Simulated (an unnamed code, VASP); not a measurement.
# MoS2 (1T MoS2 monolayer) in two plane-wave programs

One calculation is typed for both programs; each brings its own data sets. How far apart do they land? Of the first pair: The structure shown is the end of the unnamed-code relaxation below.

Calculated with the unnamed code; plane waves, with VASP 6.6.1 beside it; PBE.

## Step 1: Starting point

The cell holds 3 atoms: 1 Mo and 2 S. Its edges and angles: a = 3.190 Å, b = 3.190 Å, c = 15.990 Å, α = 90.0°, β = 90.0°, γ = 120.0°. As first built, before any earlier steps moved the atoms or strained the cell (in the runner's words): own sheet built from covalent radii; start for a relaxation. Vacuum lies along c.

## Step 2: unnamed code: relaxation, PBE

The unnamed code runs on its PAW soft_1 files.

This run makes the geometry at which the two programs are then compared.

input.yaml

```yaml
crystal:
  lattice:
    - [3.1967018588, 0.0, 0.0]
    - [-1.5983509294, 2.7684250181, 0.0]
    - [0.0, 0.0, 15.99]
  atoms:
    - { symbol: Mo, position: [0.0, 0.0, 0.5] }
    - { symbol: S, position: [0.3333333333, 0.6666666667, 0.5987634111] }
    - { symbol: S, position: [0.6666666667, 0.3333333333, 0.4012365889] }
kpoints:
  mp_grid: { grid: [9, 9, 1] }
scf:
  occupations: { method: fermi_dirac, width: 0.05 }
  max_iter: 100
  lower_state_search: "off"
hamiltonian:
  xc: pbe
  pseudopotentials: { kind: paw, paw: { folder: soft_1 } }
relax:
  adjacent_minimum: "off"
  f_tol: 0.01
  max_steps: 60
  cell: { fix: [c, alpha, beta] }
```

The run is started by

```
$ dft run input.yaml --threads 4 --pin off --max-ram 10240MiB --backend cpu --events-out ev --progress --plain --runs-dir out
```

Numbers of over 12 decimals in the logs are rounded to 6 here.

Output:

```text
Engine: dft, aarch64-unknown-linux-gnu
Pseudopotentials: kind: paw
Pseudopotential: Mo, paw, valence charge 14, recommended cutoff 420 eV (normal), soft_1/Mo.paw
Pseudopotential: S, paw, valence charge 6, recommended cutoff 420 eV (normal), soft_1/S.paw
Functional definition: PBE
  parameter kappa = 0.804
  parameter beta = 0.066725
  exchange = pbe_x(kappa = kappa, mu = beta*pi^2/3)
  correlation = pbe_c(beta = beta)
Crystal: 3 atoms, lattice volume = 141.509 Å³
Basis set: ecut = 420 eV, 2777 PW (Γ), exchange–correlation on 48×48×216 points (8 copies of the dense FFT grid, shifted against one another)
Bands: 17, of which v1, the nominal top of the filled ones, is band 13 counted from 1 (12 counted from 0)
Symmetry: 12 space group operations
Space group: P-3m1 (ITA 164), of the structure as read, at distance tolerance 5.2e-5 Å
k-points: 12 of 81
Non-local potential: Mo, projectors of the file, l = 0: 3, l = 1: 2, l = 2: 2, l = 3: 1
Non-local potential: S, projectors of the file, l = 0: 2, l = 1: 2, l = 2: 1
PAW form: soft (Blöchl's): semilocal exchange-correlation on the pseudo side does not see the compensation charge
PAW one-centre angular grid: Mo, 590 points (default); XC on 64 Gauss nodes
PAW one-centre angular grid: S, 110 points (default); XC on 64 Gauss nodes
Initial density: superposition of atomic densities (neutral atoms: chi_scale 0, normalization atom)
Initial wavefunctions: pseudopotential atomic-orbital guess
Functional: x = pbe(κ = 0.804, μ = 0.219515), c = pbe(β = 0.066725)
SCF iter   1: F=—  HF=-6763.645055 eV  |F-HF|=—  |Δ(HF+E_count)|=         —  Δρ=5.71e-2  dr2=8.02e0  ethr=3.10e-3  ⟨swp⟩=11.3  Hψ=1627  notcnv=0
preconditioner: auto → LDOS  [metal: Δε(μ)=0.093 eV  Ē_g=8.701 eV  σ=0.050 eV  W_gap=0.41  n_scr=10 (ndim 8)  ℏωp=13.2 eV  f_vac=0.575  D(μ)=2.10/eV (n_scr^D=8)  β→1.0]
SCF iter   2: F=—  HF=-6762.152105 eV  |F-HF|=—  |Δ(HF+E_count)|=    1.49e0  Δρ=2.36e-2  dr2=7.37e-1  ethr=3.10e-3  ⟨swp⟩=3.1  Hψ=626  notcnv=0
SCF iter   3: F=—  HF=-6762.173785 eV  |F-HF|=—  |Δ(HF+E_count)|=   2.17e-2  Δρ=1.08e-2  dr2=8.53e-1  ethr=2.84e-3  ⟨swp⟩=4.6  Hψ=606  notcnv=0
SCF iter   4: F=—  HF=-6762.023270 eV  |F-HF|=—  |Δ(HF+E_count)|=   1.51e-1  Δρ=3.99e-3  dr2=4.64e-2  ethr=2.84e-3  ⟨swp⟩=3.1  Hψ=378  notcnv=0
SCF iter   5: F=—  HF=-6762.020623 eV  |F-HF|=—  |Δ(HF+E_count)|=   2.65e-3  Δρ=5.90e-4  dr2=5.34e-4  ethr=1.78e-4  ⟨swp⟩=2.0  Hψ=369  notcnv=0
SCF iter   6: F=—  HF=-6762.020605 eV  |F-HF|=—  |Δ(HF+E_count)|=   1.81e-5  Δρ=9.88e-5  dr2=1.22e-5  ethr=2.05e-6  ⟨swp⟩=3.3  Hψ=462  notcnv=0
SCF iter   7: F=—  HF=-6762.020587 eV  |F-HF|=—  |Δ(HF+E_count)|=   1.79e-5  Δρ=1.76e-5  dr2=4.79e-7  ethr=4.71e-8  ⟨swp⟩=2.7  Hψ=383  notcnv=0
SCF iter   8: F=-6762.020587 eV  HF=-6762.020587 eV  |F-HF|=1.50e-8  |Δ(HF+E_count)|=   3.50e-8  Δρ=3.30e-6  dr2=1.55e-8  ethr=3.85e-10  ⟨swp⟩=6.0  Hψ=910  notcnv=0
SCF 1 converged in 8 iterations: F = -6762.020587 eV  dr2 = 1.55e-8
  greatest PAW one-centre occupation: 0.999 electrons in one spin orbital (limit 2), on the Mo atom at site 0 (counted from 0), in its partial waves of l = 0
relax step   1: F+E_penalty+E_count = -6762.02058689 eV  Δ(F+E_penalty+E_count) = +0.000e0 eV  max|allowed force component| = 4.022e-2 eV/Å  Δτ_max = 0.0000 Å  P = +0.003 GPa  Ω = 141.509 Å³  fix = [c, alpha, beta]  reactions: c +0.145 GPa  (8 SCF iters, dr2 threshold 1.00e-7 eV, accepted)
[...]
relax step   2: F+E_penalty+E_count = -6762.02099103 eV  Δ(F+E_penalty+E_count) = -4.041e-4 eV  max|allowed force component| = 1.667e-2 eV/Å  Δτ_max = 0.0080 Å  P = -0.021 GPa  Ω = 140.757 Å³  energy of the carried Pulay correction = +5.257e-5 eV  fix = [c, alpha, beta]  reactions: c -0.059 GPa  (5 SCF iters, dr2 threshold 1.01e-7 eV, accepted)
[...]
relax step   3: F+E_penalty+E_count = -6762.02101157 eV  Δ(F+E_penalty+E_count) = -2.054e-5 eV  max|allowed force component| = 3.820e-4 eV/Å  Δτ_max = 0.0018 Å  P = -0.001 GPa  Ω = 140.883 Å³  energy of the carried Pulay correction = +4.371e-5 eV  fix = [c, alpha, beta]  reactions: c -0.001 GPa  (5 SCF iters, dr2 threshold 1.74e-8 eV, accepted)
[...]
relax step   4: F+E_penalty+E_count = -6762.02096784 eV  Δ(F+E_penalty+E_count) = +4.373e-5 eV  max|allowed force component| = 3.464e-4 eV/Å  Δτ_max = 0.0000 Å  P = -0.001 GPa  Ω = 140.883 Å³  fix = [c, alpha, beta]  reactions: c -0.001 GPa  stress off target by 9.73e-4 GPa on what of the cell is left free  SCF on the basis re-selected at this cell (its energy is not comparable with the rows above)  (6 SCF iters)
basis re-selected at this cell: Δ(F+E_penalty+E_count) = +4.373e-5 eV, ΔP = -0.000 GPa vs the last step (what re-selecting the basis moved, of the pressure what is left beyond the Pulay correction that the steps carried, after the strain that the cell walked since its last selection, with what the two solves' SCF thresholds leave and, on support functions, any second-order correction that the steps lacked; it is no m [...]
SCF converged after 6 iterations
Free energy (F): -6762.020968 eV
Harris-Foulkes:  -6762.020968 eV  (|F-HF|=1.09e-11)
Internal energy: -6762.014831 eV  (E = F + TS)
E sigma→0 (E₀):  -6762.017900 eV
Entropy (-TS):   -0.006137 eV (-2.046 meV/atom)
Fermi energy:    0.990208 eV
--- Per-component energies (eV) ---
  E_band       = -415.622055
  E_kinetic    = 632.164863
  E_local      = -11435.102440  (includes V_loc(G=0)·N_el)
  E_nonlocal   = 217.038900
  E_hartree    = 5366.462686
  E_xc         = -353.323503
  E_vxc        = -384.203554  (∫ρ·V_xc dr)
  E_paw        = -4428.557168  (= ΣΔE_a)
  E_vpaw       = -178.445343  (= ΣTr[D̂ρ^β])
  E_aug_tail   = 0.000046  (compensation charges beyond the density's cutoff)
  E_ewald      = 3239.301784
  E_smearing   = -0.006137  (= −TS)
  E_closure    = 0.000000  (closes the sum)
  Σ components = -6762.020968   (vs F -6762.020968, Δ=0.00e0)
--- Forces (eV/Å), atoms counted from 1 ---
  atom   1  Mo     0.00000000     0.00000000     0.00000000
  atom   2  S      0.00000000     0.00000000    -0.00034639
  atom   3  S      0.00000000    -0.00000000     0.00034639
  max |Σ_I F_I| component: 2.08e-17 eV/Å
--- Stress (GPa, compression-positive) ---
       -0.000973       0.000000      -0.000000
       -0.000000      -0.000973      -0.000000
        0.000000      -0.000000      -0.001004
  P = ⅓ Tr σ = -0.0010 GPa (-0.010 kbar)
--- Relaxed structure (3 steps of the walk, 3 accepted, 1 SCFs on fresh bases) ---
  F+E_penalty+E_count = -6762.02096784 eV   max|allowed force component| = 3.464e-4 eV/Å   (the final SCF, on the basis selected at the relaxed cell)
  cell:  # Å, volume = 140.8832 Å³
    - [3.189628, 0, 0]
    - [-1.594814, 2.762299, 0]
    - [0, 0, 15.99]
  atoms:
    - { symbol: Mo, position: [0, 0, 0.5] }
    - { symbol: S, position: [0.333333, 0.666667, 0.599151] }
    - { symbol: S, position: [0.666667, 0.333333, 0.400849] }
```

Run time: 1.9 s. Hardware: 4 threads of Arm Neoverse V2, shared host; peak memory 0.4 GiB.

## Step 3: VASP: single point, PBE, cell relaxed in part, pair 1

The same cell, functional, mesh and smearing now go to VASP, with its own data sets.

Lines of VASP's logs that name or quote its potential files are left out.

INCAR

```
SYSTEM = MoS2
PREC = Accurate
ENCUT = 500
EDIFF = 1E-06
NELM = 120
ISMEAR = -1
SIGMA = 0.05
LREAL = .FALSE.
ALGO = Normal
GGA = PE
NBANDS = 19
LASPH = .TRUE.
LORBIT = 11
LWAVE = .FALSE.
LCHARG = .FALSE.
ISIF = 2
GGA_COMPAT = .FALSE.
```

POSCAR

```
MoS2
1.0
    3.1896284694      0.0000000000      0.0000000000
   -1.5948142347      2.7622992831      0.0000000000
    0.0000000000      0.0000000000     15.9900000000
Mo S
1 2
Direct
    0.0000000000      0.0000000000      0.5000000000
    0.3333333333      0.6666666667      0.5991512450
    0.6666666667      0.3333333333      0.4008487550
```

KPOINTS

```
Automatic mesh
0
Gamma
9 9 1
0 0 0
```

Potentials, in the order of the species: Mo_sv and S (PBE family, release 64).

The run is started by

```
$ mpirun -np 1 vasp_std
```

Output:

```text
[banner, memory and clock lines left out]
running    1 mpi-ranks, on    1 nodes
 distrk:  each k-point on    1 cores,    1 groups
 distr:  one band on    1 cores,    1 groups

 POSCAR found type information on POSCAR MoS
 POSCAR found :  2 types and       3 ions
 LDA part: xc-table for (Slater+PW92), standard interpolation
 POSCAR, INCAR and KPOINTS ok, starting setup
 FFT: planning ... GRIDC
 FFT: planning ... GRID_SOFT
 FFT: planning ... GRID
 WAVECAR not read
 entering main loop
       N       E                     dE             d eps       ncg     rms          rms(c)
DAV:   1     0.149921333282E+03    0.14992E+03   -0.13897E+04   600   0.109E+03
DAV:   2    -0.130307737672E+02   -0.16295E+03   -0.16043E+03   603   0.251E+02
DAV:   3    -0.224855426489E+02   -0.94548E+01   -0.93332E+01   607   0.538E+01
DAV:   4    -0.226581456133E+02   -0.17260E+00   -0.17187E+00   615   0.724E+00
DAV:   5    -0.226616986836E+02   -0.35531E-02   -0.35509E-02   595   0.999E-01    0.224E+01
DAV:   6    -0.216877383699E+02    0.97396E+00   -0.17475E+01   474   0.226E+01    0.975E+00
DAV:   7    -0.213998238314E+02    0.28791E+00   -0.11050E+01   491   0.172E+01    0.635E+00
DAV:   8    -0.210243209982E+02    0.37550E+00   -0.19998E+00   488   0.760E+00    0.173E+00
DAV:   9    -0.210286910571E+02   -0.43701E-02   -0.84736E-02   564   0.171E+00    0.873E-01
DAV:  10    -0.210222478017E+02    0.64433E-02   -0.38483E-02   515   0.110E+00    0.156E-01
DAV:  11    -0.210217154984E+02    0.53230E-03   -0.14716E-03   537   0.245E-01    0.761E-02
DAV:  12    -0.210216340403E+02    0.81458E-04   -0.11555E-04   582   0.590E-02    0.402E-02
DAV:  13    -0.210214640283E+02    0.17001E-03   -0.66909E-04   531   0.131E-01    0.596E-02
DAV:  14    -0.210215161719E+02   -0.52144E-04   -0.11933E-04   545   0.635E-02    0.151E-02
DAV:  15    -0.210215519640E+02   -0.35792E-04   -0.19947E-05   562   0.238E-02    0.118E-02
DAV:  16    -0.210215950932E+02   -0.43129E-04   -0.44521E-06   544   0.888E-03    0.419E-03
DAV:  17    -0.210216464904E+02   -0.51397E-04   -0.41698E-06   525   0.678E-03    0.258E-03
DAV:  18    -0.210216925467E+02   -0.46056E-04   -0.26427E-06   432   0.658E-03    0.167E-03
DAV:  19    -0.210217063032E+02   -0.13757E-04   -0.63932E-07   424   0.237E-03    0.742E-04
DAV:  20    -0.210217082026E+02   -0.18995E-05   -0.13204E-07   362   0.181E-03    0.307E-04
DAV:  21    -0.210217087627E+02   -0.56007E-06   -0.27188E-08   321   0.652E-04
   1 F= -.21021709E+02 E0= -.21018662E+02  d E =-.609297E-02
```

Parts of OUTCAR (step 3):

```text
ion  position               nearest neighbor table
   1  0.000  0.000  0.500-   2 2.43   3 2.43   2 2.43   3 2.43   3 2.43   2 2.43
   2  0.333  0.667  0.599-   1 2.43   1 2.43   1 2.43
   3  0.667  0.333  0.401-   1 2.43   1 2.43   1 2.43

  LATTYP: Found a hexagonal cell.
 ALAT       =     3.1896284694
 C/A-ratio  =     5.0131230497

 Subroutine GETGRP returns: Found 12 space group operations
 (whereof 12 operations were pure point group operations)

The static configuration has the point symmetry D_3d.

 Found     12 irreducible k-points:

   k-points           NKPTS =     12   k-points in BZ     NKDIM =     12   number of bands    NBANDS=     19

   dimension x,y,z NGX =    24 NGY =   24 NGZ =  120
   dimension x,y,z NGXF=    48 NGYF=   48 NGZF=  240

   ENCUT  =  500.0 eV  36.75 Ry    6.06 a.u.   5.82  5.82 29.15*2*pi/ulx,y,z

   NELECT =      26.0000    total number of electrons

 k-points in reciprocal lattice and weights: Automatic mesh
   0.00000000  0.00000000  0.00000000       0.012
   0.11111111  0.00000000  0.00000000       0.074
   0.22222222  0.00000000  0.00000000       0.074
   0.33333333  0.00000000  0.00000000       0.074
   0.44444444  0.00000000  0.00000000       0.074
   0.11111111  0.11111111  0.00000000       0.074
   0.22222222  0.11111111  0.00000000       0.148
   0.33333333  0.11111111  0.00000000       0.148
   0.44444444  0.11111111  0.00000000       0.074
   0.22222222  0.22222222  0.00000000       0.074
   0.33333333  0.22222222  0.00000000       0.148
   0.33333333  0.33333333  0.00000000       0.025

 average (electrostatic) potential at core
       1 -82.7772       2 -92.3560       3 -92.3560

 E-fermi :  -0.2892

 k-point     1 :       0.0000    0.0000    0.0000
  band No.  band energies     occupation
    ...
     11      -1.1325      2.00000
     12      -1.1189      2.00000
     13      -1.1189      2.00000
     14      -0.4449      1.91506
     15      -0.4449      1.91506
     16       2.9592      0.00000
     17       2.9592      0.00000
     18       4.2625      0.00000
     19       4.5736      0.00000

 k-point     2 :       0.1111    0.0000    0.0000
  band No.  band energies     occupation
    ...
      9      -3.9449      2.00000
     10      -2.7348      2.00000
     11      -2.1385      2.00000
     12      -1.6883      2.00000
     13      -1.1839      2.00000
     14      -0.0982      0.04298
     15       0.0920      0.00098
     16       2.4189      0.00000
     17       2.8747      0.00000
     18       4.5327      0.00000
    ...

 k-point     3 :       0.2222    0.0000    0.0000
  band No.  band energies     occupation
    ...
      9      -4.0373      2.00000
     10      -3.8355      2.00000
     11      -2.4469      2.00000
     12      -2.1328      2.00000
     13      -1.5177      2.00000
     14       0.2507      0.00004
     15       0.5117      0.00000
     16       2.1793      0.00000
     17       2.8646      0.00000
     18       5.2364      0.00000
    ...

  Total       -0.0337069     -0.0337069     -0.0507994      0.0000000      0.0000000      0.0000000
  in kB       -0.3833274     -0.3833274     -0.5777095      0.0000000      0.0000000      0.0000000
  external PRESSURE =      -0.4481214 kB  Pullay stress =       0.0000000 kB

  energy-cutoff  :      500.00
  volume of cell :      140.88
      direct lattice vectors                 reciprocal lattice vectors
     3.189628469  0.000000000  0.000000000     0.313516138  0.181008627  0.000000000
    -1.594814235  2.762299283  0.000000000     0.000000000  0.362017254  0.000000000
     0.000000000  0.000000000 15.990000000     0.000000000  0.000000000  0.062539087

 POSITION                                       TOTAL-FORCE (eV/Angst)
 -----------------------------------------------------------------------------------
      0.00000      0.00000      7.99500        -0.000000      0.000000      0.000000
     -0.00000      1.84153      9.58043         0.000000      0.000000     -0.008964
      1.59481      0.92077      6.40957        -0.000000     -0.000000      0.008964
 -----------------------------------------------------------------------------------
    total drift:                               -0.000000      0.000000     -0.000000

  FREE ENERGIE OF THE ION-ELECTRON SYSTEM (eV)
  ---------------------------------------------------
  free  energy   TOTEN  =       -21.0217087627 eV

  energy  without entropy=      -21.0156157922  energy(sigma->0) =      -21.01866228

 total charge
# of ion       s       p       d       tot
------------------------------------------
    1        2.287   6.210   3.881  12.379
    2        1.365   2.319   0.000   3.685
    3        1.365   2.319   0.000   3.685
--------------------------------------------------
tot          5.018  10.849   3.881  19.748

[... 3 further parts left out ...]
```

This run has no spin polarisation, so a moment on Mo, if there is one, isn't seen.

## Step 4: Comparison

Known differences besides the potentials themselves: the cutoff is 420 eV in the unnamed code and 500 eV in VASP; the unnamed code's pressure holds a Pulay correction, VASP's none. Total energies have different zeros and are not compared.

Compared:

| quantity | unnamed code | VASP | difference |
| --- | --- | --- | --- |
| pressure (GPa) | 0.00 | -0.04 | +0.04 |

The largest component of a force difference here is 9 meV/Å. Where the cell holds vacuum, a pressure given here is an average over it and none of the material.

## Step 5: unnamed code: relaxation, PBE

The two programs are compared at the cell with which this relaxation starts, whose forces are those of its first step.

The structure compared here is the start of the unnamed-code relaxation; VASP solves that cell, so the two are compared at the walk's first step.

input.yaml, the sections that differ from step 2:

```yaml
crystal:
  lattice:
    - [3.55348, 0.0, 0.0]
    - [-1.77674, 3.077404, 0.0]
    - [0.0, 0.0, 15.99]
  atoms:
    - { symbol: Mo, position: [0.0, 0.0, 0.5] }
    - { symbol: S, position: [0.33333333, 0.66666667, 0.59346164] }
    - { symbol: S, position: [0.66666667, 0.33333333, 0.40653836] }
kpoints:
  mp_grid: { grid: [6, 6, 1] }
relax:
  adjacent_minimum: "off"
  f_tol: 0.05
  max_steps: 40
  cell: { fix: [c, alpha, beta] }
# scf, hamiltonian: as in step 2
```

The run is started by

```
$ dft run input.yaml --threads 4 --pin off --max-ram 10240MiB --backend cpu --events-out ev --progress --plain --runs-dir out
```

Output:

```text
[...]
Crystal: 3 atoms, lattice volume = 174.859 Å³
Basis set: ecut = 420 eV, 3395 PW (Γ), exchange–correlation on 48×48×216 points (8 copies of the dense FFT grid, shifted against one another)
Bands: 17, of which v1, the nominal top of the filled ones, is band 13 counted from 1 (12 counted from 0)
Symmetry: 12 space group operations
[...]
k-points: 7 of 36
[...]
0.000000       0.000000       0.002521
  P = ⅓ Tr σ = 0.0028 GPa (0.028 kbar)
--- Relaxed structure (5 steps of the walk, 5 accepted, 1 SCFs on fresh bases) ---
[...]
cell:  # Å, volume = 141.5088 Å³
    - [3.196702, 0, 0]
    - [-1.598351, 2.768425, 0]
    - [0, 0, 15.99]
  atoms:
    - { symbol: Mo, position: [0, 0, 0.5] }
    - { symbol: S, position: [0.333333, 0.666667, 0.598763] }
    - { symbol: S, position: [0.666667, 0.333333, 0.401237] }
[key lines of the parts left out:]
SCF converged after 5 iterations
Free energy (F): -6762.051363 eV
Fermi energy:    0.921917 eV
```

Wall time 2.3 s (4 threads of Arm Neoverse V2, shared host); peak memory 0.4 GiB.

(Part 1 of 2 ends here.)

[Lines on the potential files, build, host, timing and source positions are cut from VASP's logs without a mark.]

[Logs are printed without paths, hosts, clocks, repeated set-up lines and the standing remarks that a program may print on its own settings, such as how far it seeks lower states.]

[Hosts, paths, dates, database ids (printed as entryN), source tags and the programs' standing remarks are cut or masked in the printed files.]

[VASP runs that did not converge can be left out without a line of their own.]
